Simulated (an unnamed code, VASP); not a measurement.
# Y2C in two plane-wave programs, part 2 of 2

Aim: how closely do two programs agree when they are given the same cell, functional and k mesh? Of the first pair: The structure shown is the start of the unnamed-code relaxation below; VASP solves that cell, so the two are compared at the walk's first step.

VASP 6.6.1 and the unnamed code.

So far: Set-up; the unnamed code: relaxation, LDA; VASP: single point, LDA, start cell, pair 1.

## Step 3: VASP: single point, LDA, start cell, pair 1 (continued)

Level of this step: VASP Kohn-Sham DFT of a periodic cell, LDA, VASP PAW LDA potentials, recommended; plane waves and PAW (C, Y_sv) (VASP).

Numbers of over 12 decimals in the logs are rounded to 6 here.

Parts of OUTCAR (step 3):

```text
 ion  position               nearest neighbor table
   1  0.000  0.000  0.350-   2 2.40   2 2.40   2 2.40   3 2.40   3 2.40   3 2.40
   2  0.333  0.667  0.396-   1 2.40   1 2.40   1 2.40   3 3.32   3 3.32   3 3.32
   3  0.667  0.333  0.303-   1 2.40   1 2.40   1 2.40   2 3.32   2 3.32   2 3.32

----------------------------------------------------------------------------------------

  volume of cell :     299.5378

  direct lattice vectors                    reciprocal lattice vectors
     3.477583075  0.000000000  0.000000000     0.287556035  0.166020554  0.000000000
    -1.738791538  3.011675287  0.000000000     0.000000000  0.332041108  0.000000000
     0.000000000  0.000000000 28.600000000     0.000000000  0.000000000  0.034965035

 Following reciprocal coordinates:
            Coordinates               Weight
  0.000000  0.000000  0.000000      1.000000
  0.083333  0.000000  0.000000      6.000000
  0.166667  0.000000  0.000000      6.000000
  0.250000  0.000000  0.000000      6.000000
  0.333333  0.000000  0.000000      6.000000
  0.416667  0.000000  0.000000      6.000000
  0.500000  0.000000  0.000000      3.000000
  0.083333  0.083333  0.000000      6.000000
  0.166667  0.083333  0.000000     12.000000
  0.250000  0.083333  0.000000     12.000000
  0.333333  0.083333  0.000000     12.000000
  0.416667  0.083333  0.000000     12.000000
  0.166667  0.166667  0.000000      6.000000
  0.250000  0.166667  0.000000     12.000000
  0.333333  0.166667  0.000000     12.000000
  0.416667  0.166667  0.000000      6.000000
  0.250000  0.250000  0.000000      6.000000
  0.333333  0.250000  0.000000     12.000000
  0.333333  0.333333  0.000000      2.000000
   k-points           NKPTS =     19   k-points in BZ     NKDIM =     19   number of bands    NBANDS=     20
   number of dos      NEDOS =    301   number of ions     NIONS =      3
[...]
19       1.2518      0.00000
     20       2.1718      0.00000

 k-point    10 :       0.2500    0.0833    0.0000
  band No.  band energies     occupation
      1     -44.0227      2.00000
      2     -43.9638      2.00000
      3     -24.6199      2.00000
      4     -24.4269      2.00000
      5     -24.2284      2.00000
      6     -24.0893      2.00000
      7     -24.0146      2.00000
      8     -23.9558      2.00000
      9     -11.0095      2.00000
     10      -5.3216      2.00000
     11      -4.5365      2.00000
     12      -3.8161      2.00000
     13      -2.4417      1.99761
     14      -1.9971      0.00115
     15      -1.8794      0.00000
     16      -0.1987      0.00000
     17       0.1451      0.00000
     18       1.1972      0.00000
     19       1.7971      0.00000
     20       2.2509      0.00000

 k-point    11 :       0.3333    0.0833    0.0000
  band No.  band energies     occupation
      1     -43.9990      2.00000
      2     -43.9561      2.00000
      3     -24.6708      2.00000
      4     -24.5455      2.00000
      5     -24.2498      2.00000
      6     -24.1512      2.00000
      7     -24.0353      2.00000
      8     -23.9813      2.00000
      9     -10.9166      2.00000
     10      -5.4372      2.00000
     11      -4.1441      2.00000
     12      -3.8373      2.00000
     13      -2.6235      2.00000
     14      -1.7876      0.00000
     15      -1.6209      0.00000
     16       0.0503      0.00000
     17       0.5738      0.00000
     18       1.3271      0.00000
     19       2.0929      0.00000
     20       2.8654      0.00000

 k-point    12 :       0.4167    0.0833    0.0000
  band No.  band energies     occupation
      1     -43.9834      2.00000
      2     -43.9534      2.00000
      3     -24.7283      2.00000
      4     -24.6029      2.00000
      5     -24.2297      2.00000
      6     -24.1927      2.00000
      7     -24.0508      2.00000
      8     -23.9984      2.00000
      9     -10.8799      2.00000
     10      -5.4956      2.00000
     11      -4.0354      2.00000
     12      -3.8375      2.00000
     13      -2.7322      2.00000
     14      -1.4259      0.00000
     15      -1.3841      0.00000
     16       0.3456      0.00000
     17       0.6686      0.00000
     18       1.2933      0.00000
     19       2.5563      0.00000
     20       2.8586      0.00000

------------------------ aborting loop because EDIFF is reached ----------------------------------------

  FORCE on cell =-STRESS in cart. coord.  units (eV):
  Direction    XX          YY          ZZ          XY          YZ          ZX
  --------------------------------------------------------------------------------------
  augment    25.19560    25.19560    24.45754     0.00000    -0.00000     0.00000
  -------------------------------------------------------------------------------------
  Total       -0.1390089     -0.1390089      0.3672697      0.0000000      0.0000000      0.0000000
  in kB       -0.7435352     -0.7435352      1.9644635      0.0000000      0.0000000      0.0000000
  external PRESSURE =       0.1591310 kB  Pullay stress =       0.0000000 kB

 VOLUME and BASIS-vectors are now :
 -----------------------------------------------------------------------------
  energy-cutoff  :      520.00
  volume of cell :      299.54
      direct lattice vectors                 reciprocal lattice vectors
     3.477583075  0.000000000  0.000000000     0.287556035  0.166020554  0.000000000
    -1.738791538  3.011675287  0.000000000     0.000000000  0.332041108  0.000000000
     0.000000000  0.000000000 28.600000000     0.000000000  0.000000000  0.034965035

 POSITION                                       TOTAL-FORCE (eV/Angst)
 -----------------------------------------------------------------------------------
      0.00000      0.00000     10.00000         0.000000      0.000000      0.000000
     -0.00000      2.00778     11.32234         0.000000      0.000000      0.141645
      1.73879      1.00389      8.67766        -0.000000      0.000000     -0.141645
 -----------------------------------------------------------------------------------
    total drift:                                0.000000     -0.000000      0.000002

  FREE ENERGIE OF THE ION-ELECTRON SYSTEM (eV)
  ---------------------------------------------------
  free  energy   TOTEN  =       -23.8924327050 eV

  energy  without entropy=      -23.8761460810  energy(sigma->0) =      -23.88428939

 vacuum level on the upper side and lower side of the slab         1.763         1.763

[... 7 further parts left out ...]
```

The run ends at a pressure of 0.02 GPa, with forces up to 0.14 eV/Å.

## Step 4: Differences

Known differences besides the potentials themselves: the two LDA forms differ slightly; the unnamed code cuts the interaction across the vacuum, VASP repeats the sheet with a dipole correction (LDIPOL); the cutoff is 420 eV in the unnamed code and 520 eV in VASP; VASP's log shows a relativistic correction to its local exchange, the unnamed code's none. Total energies have different zeros and are not compared.

Forces (eV/Å; atoms numbered as in POSCAR):

```
atom       unnamed x, y, z          VASP x, y, z
  C1   0.000, 0.000, 0.000   0.000, 0.000, 0.000
  Y2   0.000, 0.000, 0.133   0.000, 0.000, 0.142
  Y3  0.000, 0.000, -0.133  0.000, 0.000, -0.142
```

The forces differ by 4.2 meV/Å r.m.s., which is 6.3 % of the r.m.s. force of 0.067 eV/Å (both taken over all components). Where the cell holds vacuum, a pressure given here is an average over it and none of the material.

## Step 5: unnamed code: relaxation, LDA

This run makes the geometry at which the two programs are then compared.

The structure compared here is the end of the unnamed-code relaxation.

This is the run of step 2 again, met here at its other cell.

## Step 6: VASP: single point, LDA, relaxed cell, pair 2

The same cell, functional (in two slightly different forms), mesh and smearing now go to VASP, with its own data sets.

INCAR

```
SYSTEM = Y2C
  PREC = Accurate
  ENCUT = 520
  EDIFF = 1E-6
  ISMEAR = 0
  SIGMA = 0.1
  LREAL = .False.
  LASPH = .True.
  NELM = 80
  ALGO = Fast
  ISIF = 2
  LWAVE = .False.
  LCHARG = .True.
  LDIPOL = .True.
  IDIPOL = 3
  DIPOL = 0.5 0.5 0.350
  LELF = .True.
  LVHAR = .True.
  LVACPOTAV = .True.
  NBANDS = 20
```

POSCAR

```
Y2C
1.0
    3.4643617482      0.0000000000      0.0000000000
   -1.7321808741      3.0002252818      0.0000000000
    0.0000000000      0.0000000000     28.6000000000
C Y
1 2
Direct
    0.0000000000      0.0000000000      0.3496503497
    0.3333333333      0.6666666667      0.3963325469
    0.6666666667      0.3333333333      0.3029681525
```

KPOINTS

```
regular mesh
0
Gamma
  12 12 1
  0 0 0
```

Potentials, in the order of the species: C and Y_sv (LDA family, release 64).

Launch:

```
$ mpirun -np 1 vasp_std > vasp.out
```

Output:

```text
[... set-up lines as in an earlier step ...]
 entering main loop
N       E                     dE             d eps       ncg     rms          rms(c)
DAV:   1     0.126852601807E+03    0.12685E+03   -0.12242E+04  1000   0.999E+02
DAV:   2    -0.134389364953E+02   -0.14029E+03   -0.13728E+03  1040   0.234E+02
DAV:   3    -0.311097424473E+02   -0.17671E+02   -0.17482E+02  1220   0.552E+01
DAV:   4    -0.323426312828E+02   -0.12329E+01   -0.12252E+01  1132   0.155E+01
[...]
RMM:  23    -0.238949114684E+02   -0.47876E-05   -0.98748E-06   839   0.844E-03    0.129E-03
RMM:  24    -0.238949127593E+02   -0.12909E-05   -0.52703E-06   790   0.632E-03    0.923E-04
RMM:  25    -0.238949135931E+02   -0.83387E-06   -0.31867E-06   656   0.476E-03
   1 F= -.23894914E+02 E0= -.23886762E+02  d E =-.163031E-01
[... lines that VASP prints between these steps are left out, but for these:]
WARNING in EDDRMM: call to ZHEGV failed, returncode =   6  3     13
|                                                                             |
|           W    W    AA    RRRRR   N    N  II  N    N   GGGG   !!!           |
|           W    W   A  A   R    R  NN   N  II  NN   N  G    G  !!!           |
|           W    W  A    A  R    R  N N  N  II  N N  N  G       !!!           |
|           W WW W  AAAAAA  RRRRR   N  N N  II  N  N N  G  GGG   !            |
|           WW  WW  A    A  R   R   N   NN  II  N   NN  G    G                |
|           W    W  A    A  R    R  N    N  II  N    N   GGGG   !!!           |
|                                                                             |
|     Did not find any points to average over, which means that no vacuum     |
|     field-free region was found. Please increase the size of  your cell     |
|     in the dimension of the dipole correction to obtain accurate            |
|     workfunction values.                                                    |
|                                                                             |
```

Hardware: 1 MPI rank of an x86-64 processor (model not recorded), shared host.

From OUTCAR (step 6):

```text
 POSITION                                       TOTAL-FORCE (eV/Angst)
 -----------------------------------------------------------------------------------
      0.00000      0.00000     10.00000        -0.000000      0.000000      0.000000
     -0.00000      2.00015     11.33511         0.000000     -0.000000      0.010421
      1.73218      1.00008      8.66489        -0.000000     -0.000000     -0.010421
 -----------------------------------------------------------------------------------
    total drift:                                0.000000     -0.000000      0.000003

  FREE ENERGIE OF THE ION-ELECTRON SYSTEM (eV)
  ---------------------------------------------------
  free  energy   TOTEN  =       -23.8949135931 eV

  energy  without entropy=      -23.8786105356  energy(sigma->0) =      -23.88676206
```

The run ends at a pressure of 0.00 GPa, with forces up to 0.010 eV/Å.

## Step 7: Differences

The largest component of a force difference here is 9 meV/Å. Where the cell holds vacuum, a pressure given here is an average over it and none of the material.

## Step 8: Summary of results

| Quantity | Value |
| --- | --- |
| r.m.s. force difference (single point, LDA, start cell, pair 1) | 4.2 meV/Å |
| r.m.s. force difference (single point, LDA, relaxed cell, pair 2) | 4.2 meV/Å |

In words: The r.m.s. force difference is 4.2 meV/Å (single point, LDA, relaxed cell, pair 2), within the 12 meV/Å picked in this series as the mark of a large difference. How closely two codes agree says nothing of how well the functional describes the real material.

[Lines on the potential files, build, host, timing and source positions are cut from VASP's logs without a mark.]

[Logs are printed without paths, hosts, clocks, repeated set-up lines and the standing remarks that a program may print on its own settings, such as how far it seeks lower states.]

[Hosts, paths, dates, database ids (printed as entryN), source tags and the programs' standing remarks are cut or masked in the printed files.]

[VASP runs that did not converge can be left out without a line of their own.]
